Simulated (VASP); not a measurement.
# Hf3Te (Pm-3m) in VASP: further runs, part 2 of 2

VASP 6.6.1. The steps go on from the part before.

### Step 3. Relaxation of cell and atoms, PBE

Contents of INCAR:

```
ALGO = Fast ; EDIFF = 1E-6
EDIFFG = -0.01 ; ENCUT = 600
GGA = PE ; IBRION = 2
ISIF = 3 ; ISMEAR = 0
LASPH = T ; LCHARG = F
LREAL = F ; LWAVE = F
NELM = 100 ; NSW = 100
PREC = Accurate ; SIGMA = 0.1
```

Contents of KPOINTS:

```
k-points
0
Gamma
  10 10 10
```

Contents of POSCAR:

```
Hf3Te
1.0
    5.3032360957      0.0000000000      0.0000000000
    0.0000000000      5.3032360957      0.0000000000
    0.0000000000      0.0000000000      5.3032360957
Hf Te
3 1
Direct
    0.5000000000      0.0000000000      0.0000000000
    0.0000000000      0.5000000000      0.0000000000
    0.0000000000      0.0000000000      0.5000000000
    0.0000000000      0.0000000000      0.0000000000
```

Potentials or basis: VASP PAW PBE potentials, release 64 (Hf_pv, Te).

Command:

```sh
cat potpaw_PBE.64/Hf_pv/POTCAR potpaw_PBE.64/Te/POTCAR > POTCAR
mpirun -np 1 vasp_std > vasp.out
```

OUTCAR:

```text
EDIFF = 1E-6
   EDIFFG = -0.01
   ENCUT = 600
   GGA = PE
   IBRION = 2
   ISIF = 3
   ISMEAR = 0
   LASPH = T
   LREAL = F
   NELM = 100
   NSW = 100
   PREC = Accurate

 ion  position               nearest neighbor table
   1  0.500  0.000  0.000-   4 2.65   4 2.65   2 3.75   3 3.75   2 3.75   2 3.75   3 3.75   3 3.75
                             3 3.75   2 3.75
   2  0.000  0.500  0.000-   4 2.65   4 2.65   1 3.75   3 3.75   1 3.75   3 3.75   3 3.75   3 3.75
                             1 3.75   1 3.75
   3  0.000  0.000  0.500-   4 2.65   4 2.65   1 3.75   1 3.75   2 3.75   2 3.75   2 3.75   2 3.75
                             1 3.75   1 3.75
   4  0.000  0.000  0.000-   1 2.65   2 2.65   3 2.65   3 2.65   2 2.65   1 2.65

  LATTYP: Found a simple cubic cell.
 ALAT       =     5.3032360957

  Lattice vectors:

 A1 = (   5.3032360957,   0.0000000000,   0.0000000000)
 A2 = (   0.0000000000,   5.3032360957,   0.0000000000)
 A3 = (   0.0000000000,   0.0000000000,   5.3032360957)

Analysis of symmetry for initial positions (statically):
=====================================================================
 Subroutine PRICEL returns:
 Original cell was already a primitive cell.

 Routine SETGRP: Setting up the symmetry group for a
 simple cubic supercell.

[... 180 lines left out ...]
  -------------------------------------------------------------------------------------
  Total       -0.1901503     -0.1901503     -0.1901503     -0.0000000      0.0000000     -0.0000000
  in kB       -2.0426067     -2.0426067     -2.0426067     -0.0000000      0.0000000     -0.0000000
  external PRESSURE =      -2.0426067 kB  Pullay stress =       0.0000000 kB
[... 63 lines left out ...]
--------------------------------------- Ionic step        3  -------------------------------------------

 number of electron      36.0000002 magnetization

 Free energy of the ion-electron system (eV)
  ---------------------------------------------------
  ext. energy  EPLUGINS =         0.00000000
  ---------------------------------------------------
  free energy    TOTEN  =       -26.23506163 eV

  energy without entropy =      -26.21562797  energy(sigma->0) =      -26.22534480

 E-fermi :   2.4309     XC(G=0):  -8.6684

 val. band max:        2.4171410986   @ k =   0.4000   0.3000   0.3000
 cond. band min:       2.4367898724   @ k =   0.3000   0.3000   0.3000
 fundamental gap:      0.0196487739
 Fermi energy:         2.4308676656

 k-point     1 :       0.0000    0.0000    0.0000
  band No.  band energies     occupation
      1     -29.1702      2.00000
      2     -29.1702      2.00000
      3     -29.1702      2.00000
      4     -29.1059      2.00000
      5     -29.1059      2.00000
      6     -29.1059      2.00000
[... 589 lines left out ...]
     21       3.6504      0.00000
     22       3.8172      0.00000

 [... further k-points ...]

------------------------ aborting loop because EDIFF is reached ----------------------------------------

  FORCE on cell =-STRESS in cart. coord.  units (eV):
  Direction    XX          YY          ZZ          XY          YZ          ZX
  --------------------------------------------------------------------------------------
  -------------------------------------------------------------------------------------
  Total       -0.0347263     -0.0347263     -0.0347263     -0.0000000     -0.0000000      0.0000000
  in kB       -0.3742139     -0.3742139     -0.3742139     -0.0000000     -0.0000000      0.0000000
  external PRESSURE =      -0.3742139 kB  Pullay stress =       0.0000000 kB
[... 19 lines left out ...]
  FREE ENERGIE OF THE ION-ELECTRON SYSTEM (eV)
  ---------------------------------------------------
  free  energy   TOTEN  =       -26.2350616324 eV

  energy  without entropy=      -26.2156279669  energy(sigma->0) =      -26.22534480

 reached required accuracy - stopping structural energy minimisation
```

OSZICAR:

```text
N       E                     dE             d eps       ncg     rms          rms(c)
DAV:   1     0.148677568010E+03    0.14868E+03   -0.20149E+04  2848   0.158E+03
DAV:   2    -0.169194473757E+02   -0.16560E+03   -0.16263E+03  3054   0.313E+02
[... 40 lines left out ...]
RMM:   3    -0.262350181165E+02    0.44319E-03   -0.38720E-03  2760   0.302E-01    0.586E-02
RMM:   4    -0.262350801155E+02   -0.61999E-04   -0.79024E-04  3393   0.136E-01    0.102E-01
RMM:   5    -0.262350673572E+02    0.12758E-04   -0.71758E-05  3085   0.551E-02    0.809E-02
RMM:   6    -0.262350662875E+02    0.10697E-05   -0.95888E-05  2633   0.448E-02    0.197E-02
RMM:   7    -0.262350591058E+02    0.71817E-05   -0.26548E-05  2547   0.297E-02    0.321E-02
RMM:   8    -0.262350619663E+02   -0.28605E-05   -0.20384E-05  2595   0.231E-02    0.324E-02
RMM:   9    -0.262350616324E+02    0.33391E-06   -0.33976E-06  1904   0.940E-03
   3 F= -.26235062E+02 E0= -.26225345E+02  d E =-.297033E-03
```

CONTCAR:

```text
Hf3Te
   1.00000000000000
     5.2976457136360136    0.0000000000000000   -0.0000000000000000
    -0.0000000000000000    5.2976457136360136   -0.0000000000000000
     0.0000000000000000    0.0000000000000000    5.2976457136360136
  Hf              Te
     3     1
Direct
     0.5000000000000000    0.0000000000000000    0.0000000000000000
     0.0000000000000000    0.5000000000000000    0.0000000000000000
     0.0000000000000000    0.0000000000000000    0.5000000000000000
     0.0000000000000000    0.0000000000000000    0.0000000000000000

  0.00000000E+00  0.00000000E+00  0.00000000E+00
  0.00000000E+00  0.00000000E+00  0.00000000E+00
  0.00000000E+00  0.00000000E+00  0.00000000E+00
  0.00000000E+00  0.00000000E+00  0.00000000E+00
```

It took 4.7 min on 1 thread of Intel Xeon 6975P-C (Granite Rapids), shared host; peak memory 0.41 GiB.

Results:

| Property | Result |
| --- | --- |
| Free energy | -26.2351 eV |
| Relaxed volume | 37.17 Å³/atom |
| Relaxed cell | a = 5.298 Å, b = 5.298 Å, c = 5.298 Å, α = 90.00°, β = 90.00°, γ = 90.00° |
| Space group after relaxing (to 0.05 Å) | Pm-3m (No. 221) |
| Energy gained by relaxing | 0.1 meV/atom |
| Ionic steps | 3 |
| Pressure after relaxing | 0.0 GPa |
| Band gap on the k mesh | none (metal or under the smearing width) |

Step by step:
| step | energy change (eV) | largest force (eV/Å) | pressure (GPa) | volume (Å³) |
| --- | --- | --- | --- | --- |
| 1 | 0.0000 | 0.0000 | -0.20 | 149.15 |
| 2 | 0.0001 | 0.0000 | 0.21 | 148.13 |
| 3 | -0.0003 | 0.0000 | -0.04 | 148.68 |

Final structure:
```
Hf Te
1.0
     5.29765    0.00000    0.00000
     0.00000    5.29765    0.00000
     0.00000    0.00000    5.29765
Hf Te
3 1
Direct
  0.50000 0.00000 0.00000
  0.00000 0.50000 0.00000
  0.00000 0.00000 0.50000
  0.00000 0.00000 0.00000
```

### Step 4. Single point, PBE

This run uses another cell than the first one, of 21.72 Å³/atom, 0.583 times its volume.

Contents of INCAR:

```
PREC = Accurate
ENCUT = 520
EDIFF = 1E-6
ISMEAR = 0
SIGMA = 0.1
LREAL = F
LASPH = T
NELM = 100
ALGO = Fast
ISIF = 2
LWAVE = F
LCHARG = T
GGA = PE
LELF = T
LVHAR = T
NBANDS = 26
```

Contents of KPOINTS:

```
regular mesh
0
Gamma
  10 10 10
```

Contents of POSCAR:

```
Hf3Te
1.0
    4.4429519816      0.0000000000      0.0000000000
    0.0000000000      4.4429519816      0.0000000000
    0.0000000000      0.0000000000      4.4017830208
Hf Te
3 1
Direct
    0.0000000000      0.5000000000      0.5000000000
    0.5000000000      0.0000000000      0.5000000000
    0.5000000000      0.5000000000      0.0000000000
    0.0000000000      0.0000000000      0.0000000000
```

Potentials or basis: VASP PAW PBE potentials, release 64 (Hf_pv, Te).

Command:

```sh
cat potpaw_PBE.64/Hf_pv/POTCAR potpaw_PBE.64/Te/POTCAR > POTCAR
mpirun -np 1 vasp_std > vasp.out
```

OUTCAR:

```text
PREC = Accurate
   ENCUT = 520
   EDIFF = 1E-6
   ISMEAR = 0
   LREAL = F
   LASPH = T
   NELM = 100
   ISIF = 2
   GGA = PE

 ion  position               nearest neighbor table
   1  0.000  0.500  0.500-   3 3.13   4 3.13   3 3.13   4 3.13   4 3.13   4 3.13   3 3.13   3 3.13
                             2 3.14   2 3.14   2 3.14   2 3.14
   2  0.500  0.000  0.500-   3 3.13   4 3.13   3 3.13   4 3.13   3 3.13   3 3.13   4 3.13   4 3.13
                             1 3.14   1 3.14   1 3.14   1 3.14
   3  0.500  0.500  0.000-   1 3.13   2 3.13   1 3.13   2 3.13   2 3.13   2 3.13   1 3.13   1 3.13
[... 904 lines left out ...]
  --------------------------------------------------------------------------------------
  -------------------------------------------------------------------------------------
  Total       -0.2440097     -0.2440097     -0.2071566      0.0000000     -0.0000000      0.0000000
  in kB       -4.4993083     -4.4993083     -3.8197720      0.0000000     -0.0000000      0.0000000
  external PRESSURE =      -4.2727962 kB  Pullay stress =       0.0000000 kB

 VOLUME and BASIS-vectors are now :
 -----------------------------------------------------------------------------
  energy-cutoff  :      520.00
  volume of cell :       86.89
      direct lattice vectors                 reciprocal lattice vectors
     4.442951982  0.000000000  0.000000000     0.225075581  0.000000000  0.000000000
     0.000000000  4.442951982  0.000000000     0.000000000  0.225075581  0.000000000
     0.000000000  0.000000000  4.401783021     0.000000000  0.000000000  0.227180666

 POSITION                                       TOTAL-FORCE (eV/Angst)
 -----------------------------------------------------------------------------------
      0.00000      2.22148      2.20089         0.000000      0.000000      0.000000
      2.22148      0.00000      2.20089         0.000000      0.000000      0.000000
      2.22148      2.22148      0.00000         0.000000      0.000000      0.000000
      0.00000      0.00000      0.00000         0.000000      0.000000      0.000000
 -----------------------------------------------------------------------------------
    total drift:                                0.000000      0.000000      0.000000

  FREE ENERGIE OF THE ION-ELECTRON SYSTEM (eV)
  ---------------------------------------------------
  free  energy   TOTEN  =       -33.4697499511 eV

  energy  without entropy=      -33.4543137913  energy(sigma->0) =      -33.46203187
```

OSZICAR:

```text
N       E                     dE             d eps       ncg     rms          rms(c)
DAV:   1     0.132656330007E+03    0.13266E+03   -0.18923E+04  6664   0.128E+03
DAV:   2    -0.271508417847E+02   -0.15981E+03   -0.15453E+03  7898   0.303E+02
DAV:   3    -0.344776845773E+02   -0.73268E+01   -0.71393E+01  8668   0.424E+01
DAV:   4    -0.346069779890E+02   -0.12929E+00   -0.12860E+00  8082   0.620E+00
DAV:   5    -0.346091424681E+02   -0.21645E-02   -0.21616E-02  8678   0.752E-01    0.738E+01
RMM:   6    -0.337197457886E+02    0.88940E+00   -0.69475E-01  6571   0.409E+00    0.432E+01
RMM:   7    -0.334856221814E+02    0.23412E+00   -0.14175E+00  7674   0.601E+00    0.313E+00
RMM:   8    -0.334706845486E+02    0.14938E-01   -0.16903E-01  7296   0.225E+00    0.211E+00
RMM:   9    -0.334707843314E+02   -0.99783E-04   -0.30049E-02  9482   0.863E-01    0.754E-01
RMM:  10    -0.334696911932E+02    0.10931E-02   -0.60947E-03  8533   0.377E-01    0.194E-01
RMM:  11    -0.334697465742E+02   -0.55381E-04   -0.90127E-04  9080   0.137E-01    0.178E-01
RMM:  12    -0.334697511509E+02   -0.45766E-05   -0.18259E-04  8745   0.642E-02    0.615E-02
RMM:  13    -0.334697498049E+02    0.13460E-05   -0.59964E-05  8652   0.307E-02    0.303E-02
RMM:  14    -0.334697500511E+02   -0.24620E-06   -0.11948E-05  7805   0.138E-02    0.184E-02
RMM:  15    -0.334697499511E+02    0.10000E-06   -0.24088E-06  6399   0.610E-03
   1 F= -.33469750E+02 E0= -.33462032E+02  d E =-.154362E-01
```

Wall time 1.9 min (1 thread of Intel Xeon 6975P-C (Granite Rapids), shared host); peak memory 0.38 GiB.

What came out:

```yaml
Free_energy: -33.4697 eV
Pressure: -0.4 GPa
Band_gap_on_the_k_mesh: none (metal or under the smearing width)
```

### Step 5. The runs side by side

| task | cell | cutoff (eV) | gap on the mesh (eV) | pressure (GPa) |
| --- | --- | --- | --- | --- |
| single point | Pm-3m, 37.29 Å³/atom | 520 | none | -0.2 |
| relaxation of cell and atoms | relaxed | 600 | none | 0.0 |
| single point | P4/mmm, 21.72 Å³/atom | 520 | none | -0.4 |

Alike in all rows: level PBE; potentials or basis VASP PAW PBE potentials, release 64 (Hf_pv, Te); no spin polarisation; k mesh 10 × 10 × 10; smearing gaussian 0.1 eV.

Absolute energies hang on the potentials; compare differences alone.
